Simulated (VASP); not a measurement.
# A VASP study of InBi (PBEsol): structure first, properties next, part 2 of 5

How well does PBEsol reproduce what experiment finds for InBi? The cell is relaxed first, and properties follow on it. The start is a cell from a database of measured crystal structures.

VASP 6.6.1, plane waves and PAW; the level of theory is named at each step.

Still holding for the runs below: The k-mesh is coarse for a metal.

So far. Step 2 (Full relaxation (PBEsol)): It ends with a largest force of 0.007 eV/Å and a pressure of 0.00 GPa. The volume lies -2.0 % from that of the database's start, which holds the thermal and zero-point expansion of its experiment. The relaxed cell has a = 4.904, c = 4.847 Å (conventional setting).

The database entry behind the starting cell differs from later determinations by our own check (an axis about 1.4 % long against later determinations), so it need not match the best structure at ambient conditions.

## (3) Second relaxation

Level of this step: PBEsol; plane waves and PAW (In_d, Bi_d) (VASP).

The basis stayed that of the start cell while the cell moved. A rerun from the cell reached resets it; the error of the finite cutoff stays.

INCAR reads:

```
SYSTEM = InBi
PREC = Accurate
ENCUT = 400
EDIFF = 1E-06
NELM = 100
ISMEAR = 1
SIGMA = 0.2
LREAL = .FALSE.
ALGO = Normal
GGA = PS
NBANDS = 34
LORBIT = 11
LWAVE = .FALSE.
LCHARG = .FALSE.
KPAR = 4
IBRION = 2
NSW = 60
ISIF = 3
EDIFFG = -0.01
```

POSCAR reads:

```
InBi
1.0
    4.9041938348      0.0000000000      0.0000000000
    0.0000000000      4.9041938348      0.0000000000
    0.0000000000      0.0000000000      4.8474518399
In Bi
2 2
Direct
    0.0000000000      0.0000000000      0.0000000000
    0.5000000000      0.5000000000      0.0000000000
    0.0000000000      0.5000000000      0.3946734829
    0.5000000000      0.0000000000      0.6053265171
```

KPOINTS reads:

```
Automatic mesh
0
Gamma
6 6 6
0 0 0
```

Potentials, in the order of the species: In_d and Bi_d (PBE family, release 64).

Launch:

```
mpirun -np 4 vasp_std
```

Log:

```text
[banner, memory and clock lines left out]
running    4 mpi-ranks, on    1 nodes
 distrk:  each k-point on    1 cores,    4 groups
 distr:  one band on    1 cores,    1 groups

 POSCAR found type information on POSCAR InBi
 POSCAR found :  2 types and       4 ions
 [... a notice as in an earlier step ...]

 LDA part: xc-table for (Slater+PW92), standard interpolation
 POSCAR, INCAR and KPOINTS ok, starting setup
 FFT: planning ... GRIDC
 FFT: planning ... GRID_SOFT
 FFT: planning ... GRID
 WAVECAR not read
 entering main loop
       N       E                     dE             d eps       ncg     rms          rms(c)
DAV:   1     0.561758944461E+03    0.56176E+03   -0.24739E+04  2720   0.183E+03
DAV:   2     0.456050792659E+02   -0.51615E+03   -0.51068E+03  2736   0.489E+02
DAV:   3    -0.121909069471E+02   -0.57796E+02   -0.57157E+02  3208   0.195E+02
DAV:   4    -0.146474184369E+02   -0.24565E+01   -0.24514E+01  3286   0.442E+01
DAV:   5    -0.147742324436E+02   -0.12681E+00   -0.12680E+00  4434   0.827E+00    0.340E+00
DAV:   6    -0.146869400435E+02    0.87292E-01   -0.17343E-01  3204   0.532E+00    0.174E+00
DAV:   7    -0.146677626051E+02    0.19177E-01   -0.72987E-02  3544   0.281E+00    0.377E-01
DAV:   8    -0.146669719079E+02    0.79070E-03   -0.79202E-03  3724   0.928E-01    0.123E-01
DAV:   9    -0.146669510468E+02    0.20861E-04   -0.44411E-04  4184   0.172E-01    0.364E-02
DAV:  10    -0.146669472360E+02    0.38108E-05   -0.31801E-05  3508   0.539E-02    0.989E-03
DAV:  11    -0.146669463733E+02    0.86270E-06   -0.27075E-06  2296   0.117E-02
   1 F= -.14666946E+02 E0= -.14668297E+02  d E =-.146669E+02
 curvature:   0.00 expect dE= 0.000E+00 dE for cont linesearch  0.000E+00
 trial: gam= 0.00000 g(F)=  0.552E-05 g(S)=  0.399E-05 ort = 0.000E+00 (trialstep = 0.100E+01)
 search vector abs. value=  0.951E-05
 reached required accuracy - stopping structural energy minimisation
```

Wall time 7.8 s (4 MPI ranks of AMD EPYC 9R45, shared host); peak memory 0.84 GiB.

OUTCAR, selected parts (step 3):

```text
  LATTYP: Found a simple tetragonal cell.
 ALAT       =     4.9041938348
 C/A-ratio  =     0.9884299037

 Found     40 irreducible k-points:

   ENCUT  =  400.0 eV  29.40 Ry    5.42 a.u.   8.00  8.00  7.90*2*pi/ulx,y,z

   NELECT =      56.0000    total number of electrons

 E-fermi :   7.1278

 k-point     1 :       0.0000    0.0000    0.0000
  band No.  band energies     occupation
    ...
     23       2.5656      2.00000
     24       3.7654      2.00000
     25       3.7654      2.00000
     26       4.5100      2.00000
     27       4.9733      2.00000
     28       7.9496     -0.00000
     29       8.3540     -0.00000
     30       8.3540     -0.00000
     31      10.3301     -0.00000
     32      10.3301     -0.00000
    ...

 k-point     2 :       0.1667    0.0000    0.0000
  band No.  band energies     occupation
    ...
     24       2.8857      2.00000
     25       3.9684      2.00000
     26       4.9732      2.00000
     27       6.0803      2.00000
     28       6.7716      2.03035
     29       7.7946     -0.00003
     30       9.2351     -0.00000
     31       9.2925     -0.00000
     32      10.3054     -0.00000
     33      10.5124     -0.00000
    ...

  Total       -0.0075381     -0.0075381     -0.0147275      0.0000000      0.0000000      0.0000000
  in kB       -0.1035917     -0.1035917     -0.2023912      0.0000000      0.0000000      0.0000000
  external PRESSURE =      -0.1365249 kB  Pullay stress =       0.0000000 kB

  energy-cutoff  :      400.00
  volume of cell :      116.59
      direct lattice vectors                 reciprocal lattice vectors
     4.904193835  0.000000000  0.000000000     0.203907112  0.000000000  0.000000000
     0.000000000  4.904193835  0.000000000     0.000000000  0.203907112  0.000000000
     0.000000000  0.000000000  4.847451840     0.000000000  0.000000000  0.206293953

 POSITION                                       TOTAL-FORCE (eV/Angst)
 -----------------------------------------------------------------------------------
      0.00000      0.00000      0.00000         0.000000      0.000000      0.000000
      2.45210      2.45210      0.00000        -0.000000     -0.000000      0.000000
      0.00000      2.45210      1.91316         0.000000      0.000000      0.007564
      2.45210      0.00000      2.93429         0.000000      0.000000     -0.007564
 -----------------------------------------------------------------------------------
    total drift:                                0.000000     -0.000000      0.000000

  FREE ENERGIE OF THE ION-ELECTRON SYSTEM (eV)
  ---------------------------------------------------
  free  energy   TOTEN  =       -14.6669463733 eV

  energy  without entropy=      -14.6709983172  energy(sigma->0) =      -14.66829702

 total charge
# of ion       s       p       d       tot
------------------------------------------
    1        0.973   0.517   9.857  11.347
    2        0.973   0.517   9.857  11.347
    3        1.531   1.352   9.914  12.797
    4        1.531   1.352   9.914  12.797
--------------------------------------------------
tot          5.007   3.738  39.542  48.286

[... 6 parts as in an earlier step ...]

[... 6 further parts left out ...]
```

CONTCAR:

```
InBi
   1.00000000000000
     4.9041938348000000    0.0000000000000000    0.0000000000000000
     0.0000000000000000    4.9041938348000000    0.0000000000000000
     0.0000000000000000    0.0000000000000000    4.8474518398999997
  In              Bi
     2     2
Direct
     0.0000000000000000    0.0000000000000000    0.0000000000000000
     0.5000000000000000    0.5000000000000000    0.0000000000000000
     0.0000000000000000    0.5000000000000000    0.3946734828999965
     0.5000000000000000    0.0000000000000000    0.6053265170999964
```

Little changed from the start: no atom moved by 0.005 Å and no cell edge by 0.1 %.

Numbers from this step:

| Property | Result |
| --- | --- |
| pressure | -0.01365 GPa |
| SCF cycles over all ionic steps | 11 |

It ends with a largest force of 0.008 eV/Å and a pressure of -0.01 GPa. The volume moved by under 0.01 %: the run met its threshold at the first step.

## (4) Density, ELF and potential (PBEsol)

A single point on the relaxed cell gives a clean self-consistent state, with density, ELF and potential written out.

INCAR, as its differences from that of step 3:

```diff
@@ -13,7 +13,5 @@
 LWAVE = .FALSE.
-LCHARG = .FALSE.
-KPAR = 4
-IBRION = 2
-NSW = 60
-ISIF = 3
-EDIFFG = -0.01
+LCHARG = .TRUE.
+ISIF = 2
+LELF = .TRUE.
+LVHAR = .TRUE.
```

POSCAR is that of step 3.

KPOINTS is that of step 3.

Launch:

```
mpirun -np 4 vasp_std
```

Log:

```text
[banner, memory and clock lines left out]
running    4 mpi-ranks, on    1 nodes
 distrk:  each k-point on    4 cores,    1 groups
 distr:  one band on    1 cores,    4 groups

 POSCAR found type information on POSCAR InBi
 POSCAR found :  2 types and       4 ions
 [... a notice as in an earlier step ...]

 LDA part: xc-table for (Slater+PW92), standard interpolation
|                                                                             |
|           W    W    AA    RRRRR   N    N  II  N    N   GGGG   !!!           |
|           W    W   A  A   R    R  NN   N  II  NN   N  G    G  !!!           |
|           W    W  A    A  R    R  N N  N  II  N N  N  G       !!!           |
|           W WW W  AAAAAA  RRRRR   N  N N  II  N  N N  G  GGG   !            |
|           WW  WW  A    A  R   R   N   NN  II  N   NN  G    G                |
|           W    W  A    A  R    R  N    N  II  N    N   GGGG   !!!           |
|                                                                             |
|     The number of bands has been changed from the values supplied in        |
|     The orbitals not found in the WAVECAR file will be initialized with     |
|     random numbers, which is usually adequate. For correlated               |
|     calculations, however, you should redo the groundstate calculation.     |
|     I found NBANDS = 34. Now, NBANDS = 36.                                  |
|                                                                             |

 POSCAR, INCAR and KPOINTS ok, starting setup
 FFT: planning ... GRIDC
 FFT: planning ... GRID_SOFT
 FFT: planning ... GRID
 WAVECAR not read
 entering main loop
       N       E                     dE             d eps       ncg     rms          rms(c)
DAV:   1     0.570246777499E+03    0.57025E+03   -0.24316E+04  2880   0.173E+03
DAV:   2     0.501578172816E+02   -0.52009E+03   -0.51214E+03  2880   0.476E+02
DAV:   3    -0.118322053055E+02   -0.61990E+02   -0.61272E+02  3300   0.191E+02
DAV:   4    -0.146251768978E+02   -0.27930E+01   -0.27872E+01  3456   0.434E+01
DAV:   5    -0.147736139291E+02   -0.14844E+00   -0.14842E+00  4556   0.850E+00    0.339E+00
DAV:   6    -0.146869104254E+02    0.86704E-01   -0.17066E-01  3464   0.504E+00    0.175E+00
DAV:   7    -0.146677300725E+02    0.19180E-01   -0.70339E-02  3740   0.265E+00    0.377E-01
DAV:   8    -0.146669745127E+02    0.75556E-03   -0.80073E-03  3984   0.888E-01    0.125E-01
DAV:   9    -0.146669505250E+02    0.23988E-04   -0.45655E-04  4384   0.166E-01    0.355E-02
DAV:  10    -0.146669473847E+02    0.31403E-05   -0.32420E-05  3732   0.523E-02    0.107E-02
DAV:  11    -0.146669462942E+02    0.10906E-05   -0.27548E-06  2432   0.112E-02    0.227E-03
DAV:  12    -0.146669461490E+02    0.14512E-06   -0.62323E-07  1600   0.763E-03
   1 F= -.14666946E+02 E0= -.14668297E+02  d E =0.405127E-02
```

The job ended after 9.8 s (4 MPI ranks; peak memory 0.53 GiB).

OUTCAR, selected parts (step 4):

```text
 Found     40 irreducible k-points:

   k-points           NKPTS =     40   k-points in BZ     NKDIM =     40   number of bands    NBANDS=     36

   NELECT =      56.0000    total number of electrons

 E-fermi :   7.1278

 k-point     1 :       0.0000    0.0000    0.0000
  band No.  band energies     occupation
    ...
     23       2.5656      2.00000
     24       3.7654      2.00000
     25       3.7654      2.00000
     26       4.5100      2.00000
     27       4.9732      2.00000
     28       7.9497     -0.00000
     29       8.3540     -0.00000
     30       8.3540     -0.00000
     31      10.3301     -0.00000
     32      10.3301     -0.00000
    ...

 k-point     2 :       0.1667    0.0000    0.0000
  band No.  band energies     occupation
    ...
     24       2.8857      2.00000
     25       3.9684      2.00000
     26       4.9732      2.00000
     27       6.0802      2.00000
     28       6.7717      2.03038
     29       7.7946     -0.00003
     30       9.2351     -0.00000
     31       9.2925     -0.00000
     32      10.3053     -0.00000
     33      10.5124     -0.00000
    ...

  Total        0.0021612      0.0021612     -0.0050502      0.0000000     -0.0000000      0.0000000
  in kB        0.0297001      0.0297001     -0.0694021      0.0000000     -0.0000000      0.0000000
  external PRESSURE =      -0.0033340 kB  Pullay stress =       0.0000000 kB

 POSITION                                       TOTAL-FORCE (eV/Angst)
 -----------------------------------------------------------------------------------
      0.00000      0.00000      0.00000         0.000000      0.000000      0.000000
      2.45210      2.45210      0.00000         0.000000     -0.000000      0.000000
      0.00000      2.45210      1.91316        -0.000000      0.000000      0.007150
      2.45210      0.00000      2.93429         0.000000     -0.000000     -0.007150
 -----------------------------------------------------------------------------------
    total drift:                                0.000000     -0.000000      0.000000

  FREE ENERGIE OF THE ION-ELECTRON SYSTEM (eV)
  ---------------------------------------------------
  free  energy   TOTEN  =       -14.6669461490 eV

  energy  without entropy=      -14.6709974168  energy(sigma->0) =      -14.66829657

[... 9 parts as in an earlier step ...]

[... 5 further parts left out ...]
```

Numbers from this step:

| Property | Result |
| --- | --- |
| SCF cycles | 12 |
| bands | 36 |
| pressure | -3.33e-4 GPa |

Valence electrons inside each PAW sphere by angular momentum. Sphere charges, by row:

| atom | s (e) | p (e) | d (e) | tot (e) |
| --- | --- | --- | --- | --- |
| In1 | 0.973 | 0.517 | 9.857 | 11.35 |
| In2 | 0.973 | 0.517 | 9.857 | 11.35 |
| Bi3 | 1.531 | 1.352 | 9.914 | 12.8 |
| Bi4 | 1.531 | 1.352 | 9.914 | 12.8 |

Electrostatic potential energy in the ac plane at fractional y = 0.000, with atoms of In and Bi within 0.2 Å of it. With pseudopotentials it is smooth inside the atoms' cores, unlike the true potential.

Ten even steps from '0' (-95 eV) to '9' (3 eV), each cell a mean:
```
02699999999841
45899999999974
88999866789998
99998421369999
99997200048999
99997300158999
99998532479999
99999877899999
99999999999999
99999999999999
67999999999986
13799999999852
01589999999730
```
Columns run along a (4.9 Å; values clipped at the 3rd and 97th percentile), rows up along c (4.8 Å). Atoms in or near the plane, at fractional coordinates: In at (0.00, 0.00), Bi at (0.50, 0.61).

Valence density in the ac plane at fractional y = 0.000, with atoms of In and Bi within 0.2 Å of it. It is the smooth field of the valence electrons, not physical close to the nuclei.

Ten even steps from '0' (0 e/Å³) to '9' (11 e/Å³), each cell a mean:
```
74100000000026
21000000000001
00000001000000
00000134200000
00000268510000
00000267410000
00000123200000
00000000000000
00000000000000
00000000000000
10000000000000
52000000000014
95100000000027
```
Columns run along a (4.9 Å), rows up along c (4.8 Å). Atoms in or near the plane, at fractional coordinates: In at (0.00, 0.00), Bi at (0.50, 0.61).

ELF in the ac plane at fractional y = 0.000, with atoms of In and Bi within 0.2 Å of it. It is the smooth field of the valence electrons, not physical close to the nuclei.

Ten even steps from '_' (0.03) to '@' (0.57), each cell a mean:
```
__..====++++======++==++--__
--==++++**************++++--
++++++**##%%%%%%%%####++==++
====++**%%%%++==**@@##**++==
::--++**@@**==##==%%##**==::
__..==**@@##==++++@@%%++::..
__..::**%%@@####%%@@##==..__
....::==##%%@@@@@@%%++--....
----::::==**%%%%##++--::::--
====--::..::====--::..::--==
++++==--::..______..::==++++
__::++==--..____..::--++==..
::__======--::::::--==++::__
```
Columns run along a (4.9 Å), rows up along c (4.8 Å). Atoms in or near the plane, at fractional coordinates: In at (0.00, 0.00), Bi at (0.50, 0.61).

In this run the pressure is 0.00 GPa, small enough to go on.

[end of part 2 of 5]

[Lines on the potential files, build, host, timing and source positions are cut from VASP's logs without a mark.]

[Logs are printed without paths, hosts, clocks, repeated set-up lines and the standing remarks that a program may print on its own settings, such as how far it seeks lower states.]

[Hosts, paths, dates, database ids (printed as entryN), source tags and the programs' standing remarks are cut or masked in the printed files.]

[A measured line is paired with the nearest computed mode of its activity, which favours agreement.]

[In band tables of VASP the shares of atoms and orbitals are scaled to a sum of 1 inside the atoms' spheres.]
